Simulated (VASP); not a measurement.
Input:

```yaml
crystal:
  lattice:
    - [5.48050, 0.00000, 0.00000]
    - [0.00000, 2.95824, 0.00000]
    - [0.00000, 0.00000, 4.10796]
  atoms:
    - { symbol: Mn, position: [0.17491, 0.25000, 0.87724] }
    - { symbol: Mn, position: [0.82509, 0.75000, 0.12276] }
    - { symbol: Mn, position: [0.32509, 0.75000, 0.37724] }
    - { symbol: Mn, position: [0.67491, 0.25000, 0.62276] }
    - { symbol: B, position: [0.03384, 0.25000, 0.38378] }
    - { symbol: B, position: [0.96616, 0.75000, 0.61622] }
    - { symbol: B, position: [0.46616, 0.75000, 0.88378] }
    - { symbol: B, position: [0.53384, 0.25000, 0.11622] }
```

Method: PBEsol GGA, VASP's PBE PAW potentials (set 64) (plane waves; VASP). Numerical set-up: 400 eV cut-off, 3×5×4 Γ-centred mesh, Gaussian smearing of 0.27 eV, potentials Mn_pv B.

At this cut-off the stress carries a Pulay error, which pulls relaxed volumes low. The run has a spin-polarised start. Other spin orders were not tried in this run.

Task: Estimate the cell moment, energy per atom (σ→0), pressure, largest force, band gap (on the k-mesh) with the smallest direct gap where there is one.

Result: 
```
Item                                                         Value
------------------------  ----------------------------------------
band gap (on the k-mesh)  none (metal, semimetal or under 0.01 eV)
cell moment                                                7.23 μB
energy per atom (σ→0)                               -8.907 eV/atom
pressure                                                 -8.78 GPa
largest force                                      0.00451 Ry/bohr
```

Task: Give the moment on each site (PAW-sphere projection).

Result: 
| site | moment (μB) |
|---|---|
| Mn1 | 1.88 |
| Mn2 | 1.88 |
| Mn3 | 1.88 |
| Mn4 | 1.88 |
| B5 | -0.08 |
| B6 | -0.08 |
| B7 | -0.08 |
| B8 | -0.08 |

The structure comes from a computed database's MnB entry; how it stands against other phases isn't given here. The cell was not relaxed at this level. The k-mesh is coarse (spacing up to 0.42 per Å, 2π included), so the numbers may not be converged in it.
